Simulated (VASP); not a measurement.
VASP input:

KPOINTS:
```
Automatic mesh
0
Gamma
7 7 7
0 0 0
```

POSCAR:
```
CaO
1
    0.0000000000     2.4531000000     2.4531000000
    2.4531000000     0.0000000000     2.4531000000
    2.4531000000     2.4531000000     0.0000000000
Ca O
1 1
Direct
  0.0000000000   0.0000000000   0.0000000000
  0.5000000000   0.5000000000   0.5000000000
```

**INCAR**
```
SYSTEM = CaO
PREC = Accurate
ENCUT = 520
EDIFF = 1E-6
NELM = 100
ALGO = Normal
LREAL = .FALSE.
LASPH = .TRUE.
ISMEAR = 0
SIGMA = 0.05
GGA = PE
LWAVE = .FALSE.
LCHARG = .FALSE.
ISIF = 2
IBRION = 0
NSW = 3
TEBEG = 300
```

POTCAR, in this order: Ca_sv O (PBE.64 set). Program: vasp_std.

**Question.** VASP refuses to run this input. What is wrong in it, and how is it fixed?

**Answer.** The cause: molecular dynamics (IBRION = 0) was asked for without POTIM. VASP stops with an error: Fatal error! IBRION=0, but no entry for POTIM on file INCAR. MUST be specified! ----> I REFUSE TO CONTINUE WITH THIS SICK JOB ... BYE!!! <---- To mend it, set POTIM to the time step in fs (1 to 2 fs suits most solids). The plain static run on this cell (PBE GGA, plane waves, VASP's PBE PAW potentials (set 64)) converges, and its OSZICAR ends with
```
   1 F= -.12791562E+02 E0= -.12791562E+02  d E =-.668360E-15
```

The compound is CaO in the rock salt structure. The cell was not relaxed at this level.
